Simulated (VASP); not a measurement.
Method: PBE GGA, VASP's PBE PAW potentials (set 64) (plane waves; VASP).

The input files of a VASP run:

### POSCAR
```
Yb
3.8913490
  0.0000000000   0.7071067129   0.7071067129
  0.7071067129   0.0000000000   0.7071067129
  0.7071067129   0.7071067129   0.0000000000
Yb
1
Direct
  0.0000000000   0.0000000000   0.0000000000
```

File KPOINTS:
```
kpoints
0
Gamma
14 14 14
```

INCAR:
```
! general
SYSTEM  = Yb
PREC    = Accurate
ENCUT   = 300
LREAL   = F
LASPH   = T

! electronic loop
EDIFF   = 1E-6
NELM    = 100
ALGO    = Normal
LMAXMIX = 6

! smearing
ISMEAR  = 0
SIGMA   = 0.272

! functional
GGA     = PE

! ions
ISIF    = 2

! output
LWAVE   = F
LCHARG  = F
```

POTCAR, in this order: Yb_2 (PBE.64 set). Program: vasp_std.

What VASP printed:

**OUTCAR**
```
 ion  position               nearest neighbor table
   1  0.000  0.000  0.000-
  LATTYP: Found a face centered cubic cell.
 ALAT       =     5.5031980000
 Subroutine PRICEL returns:
 Original cell was already a primitive cell.
 Subroutine GETGRP returns: Found 48 space group operations
The static configuration has the point symmetry O_h .
The dynamic configuration has the point symmetry O_h .
 Subroutine INISYM returns: Found 48 space group operations
 Subroutine IBZKPT returns following result:
 Found    104 irreducible k-points:

 Following reciprocal coordinates:
            Coordinates               Weight
  0.000000  0.000000  0.000000      1.000000
  0.071429  0.000000  0.000000      8.000000
  0.142857  0.000000  0.000000      8.000000
  0.214286  0.000000  0.000000      8.000000
  0.285714  0.000000  0.000000      8.000000
  0.357143  0.000000  0.000000      8.000000
  0.428571  0.000000  0.000000      8.000000
  0.500000  0.000000  0.000000      4.000000
  0.071429  0.071429  0.000000      6.000000
  0.142857  0.071429  0.000000     24.000000
  0.214286  0.071429  0.000000     24.000000
  0.285714  0.071429  0.000000     24.000000
  0.357143  0.071429  0.000000     24.000000
  0.428571  0.071429  0.000000     24.000000
  0.500000  0.071429  0.000000     24.000000
 -0.428571  0.071429  0.000000     24.000000
 -0.357143  0.071429  0.000000     24.000000
 -0.285714  0.071429  0.000000     24.000000
 -0.214286  0.071429  0.000000     24.000000
 -0.142857  0.071429  0.000000     24.000000
 -0.071429  0.071429  0.000000     12.000000
  0.142857  0.142857  0.000000      6.000000
  0.214286  0.142857  0.000000     24.000000
  0.285714  0.142857  0.000000     24.000000
  0.357143  0.142857  0.000000     24.000000
  0.428571  0.142857  0.000000     24.000000
  0.500000  0.142857  0.000000     24.000000
 -0.428571  0.142857  0.000000     24.000000
 -0.357143  0.142857  0.000000     24.000000
 -0.285714  0.142857  0.000000     24.000000
 -0.214286  0.142857  0.000000     24.000000
 -0.142857  0.142857  0.000000     12.000000
  0.214286  0.214286  0.000000      6.000000
  0.285714  0.214286  0.000000     24.000000
  0.357143  0.214286  0.000000     24.000000
  0.428571  0.214286  0.000000     24.000000
  0.500000  0.214286  0.000000     24.000000
 -0.428571  0.214286  0.000000     24.000000
 -0.357143  0.214286  0.000000     24.000000
 -0.285714  0.214286  0.000000     24.000000
   k-points           NKPTS =    104   k-points in BZ     NKDIM =    104   number of bands    NBANDS=      8
   number of dos      NEDOS =    301   number of ions     NIONS =      1
   total plane-waves  NPLWV =  13824
   dimension x,y,z NGX =    24 NGY =   24 NGZ =   24
   dimension x,y,z NGXF=    48 NGYF=   48 NGZF=   48
   ions per type =               1
   PREC   = accura    normal or accurate (medium, high low for compatibility)
   ISTART =      0    job   : 0-new  1-cont  2-samecut
   ICHARG =      2    charge: 1-file 2-atom 10-const
   ISPIN  =      1    spin polarized calculation?
   LNONCOLLINEAR =      F non collinear calculations
   LSORBIT =      F    spin-orbit coupling
   INIWAV =      1    electr: 0-lowe 1-rand  2-diag
   ENCUT  =  300.0 eV  22.05 Ry    4.70 a.u.   5.50  5.50  5.50*2*pi/ulx,y,z
   NELM   =    100;   NELMIN=  2; NELMDL= -5     # of ELM steps
   EDIFF  = 0.1E-05   stopping-criterion for ELM
   LREAL  =      F    real-space projection
   NLSPLINE    = F    spline interpolate recip. space projectors
   LMAXMIX     =    6 max onsite mixed and CHGCAR
   VOSKOWN=      0    Vosko Wilk Nusair interpolation
...
```

File OSZICAR:
```
       N       E                     dE             d eps       ncg     rms          rms(c)
DAV:   1     0.101647433714E+01    0.10165E+01   -0.34565E+03  1880   0.573E+02
DAV:   2    -0.144820053785E+01   -0.24647E+01   -0.24427E+01  2032   0.353E+01
DAV:   3    -0.146655803341E+01   -0.18357E-01   -0.18326E-01  2456   0.340E+00
DAV:   4    -0.146659311192E+01   -0.35079E-04   -0.35078E-04  2272   0.116E-01
DAV:   5    -0.146659315245E+01   -0.40526E-07   -0.40527E-07  2336   0.323E-03    0.766E+00
DAV:   6    -0.147505722746E+01   -0.84641E-02   -0.12240E-03  2112   0.323E-01    0.459E+00
DAV:   7    -0.147995290566E+01   -0.48957E-02   -0.26411E-03  2120   0.500E-01    0.531E-02
DAV:   8    -0.147997013346E+01   -0.17228E-04   -0.61983E-05  1840   0.754E-02    0.145E-02
DAV:   9    -0.147997367672E+01   -0.35433E-05   -0.68416E-06  2400   0.258E-02    0.361E-03
DAV:  10    -0.147997250252E+01    0.11742E-05   -0.26487E-06  1784   0.129E-02    0.313E-03
DAV:  11    -0.147997253911E+01   -0.36587E-07   -0.84067E-08   896   0.260E-03
   1 F= -.14799725E+01 E0= -.14634263E+01  d E =-.330924E-01
```

OUTCAR:
```
------------------------ aborting loop because EDIFF is reached ----------------------------------------
  FORCE on cell =-STRESS in cart. coord.  units (eV):
  Direction    XX          YY          ZZ          XY          YZ          ZX
  --------------------------------------------------------------------------------------
  Total       -0.1235669     -0.1235669     -0.1235669     -0.0000000      0.0000000      0.0000000
  in kB       -4.7514609     -4.7514609     -4.7514609     -0.0000000      0.0000000      0.0000000
  external PRESSURE =      -4.7514609 kB  Pullay stress =       0.0000000 kB
  volume of cell :       41.67
      direct lattice vectors                 reciprocal lattice vectors
     0.000000000  2.751599000  2.751599000    -0.181712524  0.181712524  0.181712524
     2.751599000  0.000000000  2.751599000     0.181712524 -0.181712524  0.181712524
     2.751599000  2.751599000  0.000000000     0.181712524  0.181712524 -0.181712524
 POSITION                                       TOTAL-FORCE (eV/Angst)
 -----------------------------------------------------------------------------------
      0.00000      0.00000      0.00000         0.000000      0.000000      0.000000
 -----------------------------------------------------------------------------------
    total drift:                               -0.000000      0.000000     -0.000000
  FREE ENERGIE OF THE ION-ELECTRON SYSTEM (eV)
  ---------------------------------------------------
  free  energy   TOTEN  =        -1.4799725391 eV

  energy  without entropy=       -1.4468801110  energy(sigma->0) =       -1.46342633
```
(Selected blocks of OUTCAR.)

The 4f electrons are frozen in the core of the lanthanide potential, so the 4f levels are missing from the bands. In divalent Yb the 4f shell is full and carries no moment, so a run without spin polarization suits this metal.

The structure comes from a computed database's Yb entry; how it stands against other phases isn't given here. The cell was not relaxed at this level.
